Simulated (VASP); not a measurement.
## SnSeS: single point with PBE+D3(BJ)

Slab: SnSeS, a slab with vacuum.

```
Sn S Se
1.0
     3.93238    0.00000    0.00000
    -1.96619    3.24337    0.00000
     0.00000    0.00000   32.00000
Sn S Se
1 1 1
Direct
  0.00085 0.00170 0.50163
  0.33284 0.66568 0.54640
  0.66631 0.33262 0.45197
```

The cell was built by a generator and needn't be a form met in nature.

The cell isn't the ideal one: strain along x +0.050, atoms relaxed.

| Item | Value |
| --- | --- |
| Program | VASP 6.6.1 |
| Task | single point |
| Functional | PBE |
| Dispersion | D3(BJ) |
| Potentials or basis | VASP PAW PBE potentials, release 64 (Sn_d, S, Se) |
| Cutoff | 520 eV |
| k mesh | 9 × 9 × 1 |
| Occupations | gaussian, width 0.02 eV |
| Spin | no spin polarisation |

```json
{
  "Largest force": "0.009 eV/Å",
  "Band gap on the k mesh": "0.84 eV, indirect (least direct gap 1.42 eV)",
  "Dispersion energy per atom": "-0.231 eV"
}
```

Forces on the atoms (eV/Å):
```
Sn   0.000  0.001  0.007
S    0.000 -0.001  0.002
Se   0.000  0.000 -0.009
```

Levels at points of the mesh, in eV from the valence-band top:
| k point | band 9 | band 10 | band 11 | band 12 | band 13 | band 14 | band 15 | band 16 | band 17 | band 18 |
| --- | --- | --- | --- | --- | --- | --- | --- | --- | --- | --- |
| (0.00, 0.00, 0.00) | -1.05 | -1.01 | -0.78 | -0.22 | 0.00 | 1.51 | 3.06 | 4.45 | 4.99 | 5.76 |

Wall time 3.4 min on 1 thread of AMD EPYC 9R45 96-Core Processor (Zen 5), with other jobs on the host, peak memory 0.59 GiB.

Caveat: spin-orbit coupling is left out, which moves the levels of the heavy elements.
